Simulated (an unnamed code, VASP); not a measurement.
# AgC in two plane-wave programs, part 3 of 3

Aim: how closely do two programs agree when they are given the same cell, functional and k mesh? The cell is generated by rule, not measured, and may not be a known phase. The cell is taken from a series of runs on this material, whose earlier steps may have relaxed, scaled, displaced or heated it; both programs get it as it stands.

VASP 6.6.1 and the unnamed code.

So far: Starting point; VASP: relaxation of cell and atoms, LDA, pair 1; the unnamed code: relaxation of cell and atoms, LDA, pair 1; Differences; VASP: relaxation of cell and atoms, LDA, pair 2; the unnamed code: relaxation of cell and atoms, LDA, pair 2.

## Step 8: VASP: zone-centre phonons, LDA

Level of this step: LDA; plane waves and PAW (Ag, C); invented cell (VASP).

Second derivatives magnify differences that forces hide, and they need a tight electronic threshold. This pair takes another cell of the material, with 2 atoms against 8 for the pair before.

INCAR

```
SYSTEM = AgC
PREC = Accurate
ENCUT = 600
EDIFF = 1E-08
NELM = 120
ISMEAR = 1
SIGMA = 0.15
LREAL = .FALSE.
ALGO = Normal
GGA = CA
NBANDS = 13
LASPH = .TRUE.
LORBIT = 11
LWAVE = .FALSE.
LCHARG = .FALSE.
ISIF = 2
IBRION = 8
GGA_COMPAT = .FALSE.
KPAR = 2
```

POSCAR

```
AgC
1.0
    0.0000000000      2.2603460705      2.2603460705
    2.2603460705      0.0000000000      2.2603460705
    2.2603460705      2.2603460705      0.0000000000
Ag C
1 1
Direct
    0.0000000000      0.0000000000      0.0000000000
    0.5000000000      0.5000000000      0.5000000000
```

KPOINTS

```
Automatic mesh
0
Gamma
16 16 16
0 0 0
```

The projector-augmented-wave data sets are Ag and C (LDA family, release 64).

On the command line:

```
mpirun -np 2 vasp_std
```

Numbers of over 12 decimals in the logs are rounded to 6 here.

Output:

```text
[banner, memory and clock lines left out]
running    2 mpi-ranks, on    1 nodes
[...]
LDA part: xc-table for (Slater(with rela. corr.)+CA(PZ))
 , standard interpolation
 POSCAR, INCAR and KPOINTS ok, starting setup
[...]
entering main loop
       N       E                     dE             d eps       ncg     rms          rms(c)
DAV:   1     0.741333707227E+02    0.74133E+02   -0.81151E+03  3778   0.120E+03
DAV:   2    -0.958221346268E+01   -0.83716E+02   -0.77734E+02  4523   0.248E+02
DAV:   3    -0.118247198355E+02   -0.22425E+01   -0.22185E+01  4115   0.416E+01
DAV:   4    -0.118340225170E+02   -0.93027E-02   -0.93010E-02  4210   0.315E+00
[...]
DAV:  14    -0.953660795025E+01    0.52066E-07   -0.10394E-07  4230   0.386E-03    0.178E-03
DAV:  15    -0.953660791194E+01    0.38307E-07   -0.68905E-08  3995   0.216E-03    0.212E-04
DAV:  16    -0.953660790867E+01    0.32671E-08   -0.41541E-09  2015   0.606E-04
   1 F= -.95366079E+01 E0= -.95358153E+01  d E =-.237790E-02
[...]
RMM:  10    -0.288022661714E+00    0.12762E-06   -0.10284E-08 16710   0.156E-05    0.290E-06
RMM:  11    -0.288022674811E+00   -0.13097E-07   -0.10006E-08 14537   0.496E-06    0.372E-07
RMM:  12    -0.288022678181E+00   -0.33703E-08   -0.10365E-09 10873   0.344E-06    0.109E-07
 first order change of Fermi-energy   0.51630E-03
 force on displaced ion       1 direction 1 :  -2.419   0.000   0.000
 Linear response progress:
  Degree of freedom:   2/  2
       N       E                     dE             d eps       ncg     rms          rms(c)
RMM:   1    -0.108133587193E+00   -0.10813E+00    0.25968E-02 19356   0.192E+00
RMM:   2    -0.105485600816E+00    0.26480E-02   -0.14365E-03 14209   0.315E-01    0.817E-02
RMM:   3    -0.105764407272E+00   -0.27881E-03   -0.16327E-04 14205   0.840E-02    0.410E-02
RMM:   4    -0.106065846702E+00   -0.30144E-03   -0.78305E-05 13876   0.567E-02    0.124E-02
[...]
RMM:   9    -0.106051990332E+00    0.23866E-06   -0.16692E-09 15102   0.488E-05    0.488E-06
RMM:  10    -0.106051972197E+00    0.18134E-07   -0.42499E-09 15345   0.986E-06    0.972E-07
RMM:  11    -0.106051970853E+00    0.13441E-08   -0.67111E-09 11281   0.192E-06    0.273E-07
 first order change of Fermi-energy  -0.27312E-03
 force on displaced ion       2 direction 1 :  -2.421   0.000   0.000
 Linear response finished
```

OUTCAR, selected parts (step 8):

```text
  Total        0.0343325      0.0343325      0.0343325      0.0000000     -0.0000000      0.0000000
  in kB        2.3815612      2.3815612      2.3815612      0.0000000     -0.0000000      0.0000000
  external PRESSURE =       2.3815612 kB  Pullay stress =       0.0000000 kB

 POSITION                                       TOTAL-FORCE (eV/Angst)
 -----------------------------------------------------------------------------------
      0.00000      0.00000      0.00000         0.000000      0.000000      0.000000
      2.26035      2.26035      2.26035        -0.000000     -0.000000     -0.000000
 -----------------------------------------------------------------------------------
    total drift:                               -0.000000      0.000000      0.000000

[... 2 further parts left out ...]
```

This run has no spin polarisation. Its electron count is odd, so without a moment it is a metal by construction.

## Step 9: unnamed code: zone-centre phonons, LDA

The same cell, functional (in two slightly different forms), mesh and smearing now go to the unnamed code, which takes its cutoff from its data sets.

The cell is taken from a series of runs on this material, whose earlier steps may have relaxed, scaled, displaced or heated it; both programs get it as it stands.

input.yaml

```yaml
crystal:
  lattice:
    - [0.0, 2.2603460705, 2.2603460705]
    - [2.2603460705, 0.0, 2.2603460705]
    - [2.2603460705, 2.2603460705, 0.0]
  atoms:
    - { symbol: Ag, position: [0.0, 0.0, 0.0] }
    - { symbol: C, position: [0.5, 0.5, 0.5] }
kpoints:
  mp_grid: { grid: [16, 16, 16] }
hamiltonian:
  xc: lda
scf:
  occupations: { method: methfessel_paxton, width: 0.15 }
output:
  eigenvalues: true
phonons:
  method: dfpt
```

On the command line:

```
dft run input.yaml --threads 4 --pin off --max-ram 7168MiB --backend cpu --events-out ev --progress --plain --runs-dir out
```

Output:

```text
[...]
Crystal: 2 atoms, lattice volume = 23.097 Å³
Basis set: ecut = 420 eV, 459 PW (Γ), exchange–correlation on 48×48×48 points (8 copies of the dense FFT grid, shifted against one another)
Bands: 16, of which v1, the nominal top of the filled ones, is band 12 counted from 1 (11 counted from 0)
Symmetry: 48 space group operations
k-points: 349 of 4096 (irreducible under 8 space group operations, time reversal used)
[...]
k mesh reduced under 8 symmetry operations, with k and −k counted as one. Each operation leaves every solved perturbation unchanged. A smaller set is not used because it would not reduce the number of displacements times k-points to solve
  ASR residual: 1.226e-5 → 0.000e0 eV/Å²; symmetrization residual: 2.551e-6 eV/Å²
  ASR residual per site (eV/Å²): 1.33e-7 1.23e-5
  Γ frequencies (cm⁻¹): 0.00 0.00 0.00 242.15 242.15 242.15
  non-analytic LO–TO correction: not included (Born effective charges unavailable; polar crystals: no LO–TO splitting at Γ)
[key lines of the parts left out:]
SCF converged after 7 iterations
Free energy (F): -7696.768818 eV
Fermi energy:    15.838960 eV
```

Elapsed: 8 s, on 4 threads of Arm Neoverse V2, shared host.

## Step 10: Differences

What differs besides the data sets and the points named for the pairs above, as far as they apply: the data sets hold 23 valence electrons in the unnamed code (on its default PAW (the set named soft_2) files) and 15 in VASP. Total energies have different zeros and are not compared.

The two programs side by side:

| quantity | unnamed code | VASP | difference |
| --- | --- | --- | --- |
| optical mode 1 to 3 (cm⁻¹) | 242.2 | 246.8 | -1.88 % |

Modes are paired by rising frequency, not by their patterns, so a pair may set unlike modes beside each other; they are those without the splitting of longitudinal modes.

## Step 11: Results

```
difference in volume (relaxation of cell and atoms, LDA, pair 1)                                                  : -0.13 %
difference in edge a after relaxation, in the typed setting (relaxation of cell and atoms, LDA, pair 2)           : -0.077 %
r.m.s. difference of the optical zone-centre modes, each program's sorted by frequency (zone-centre phonons, LDA) : 4.6 cm⁻¹
difference in optical mode 1 to 3 (zone-centre phonons, LDA)                                                      : -1.9 %
```

**Reading.** The difference in volume is -0.13 % (relaxation of cell and atoms, LDA, pair 1), within the 1.2 % picked in this series as the mark of a large difference, as far as the stopping tolerances let one tell. The data sets hold unlike numbers of valence electrons (92 in the unnamed code and 60 in VASP and 23 in the unnamed code and 15 in VASP), so part of the differences may come from the potentials. Among the rows given in per cent, the largest difference of the zone-centre phonons, LDA pair is in optical mode 1 to 3, -1.9 %. Such differences can come from data sets, numerical settings and the points named under the comparisons, not from the functional's error against experiment.

[Lines on the potential files, build, host, timing and source positions are cut from VASP's logs without a mark.]

[Logs are printed without paths, hosts, clocks, repeated set-up lines and the standing remarks that a program may print on its own settings, such as how far it seeks lower states.]

[Hosts, paths, dates, database ids (printed as entryN), source tags and the programs' standing remarks are cut or masked in the printed files.]

[VASP runs that did not converge can be left out without a line of their own.]
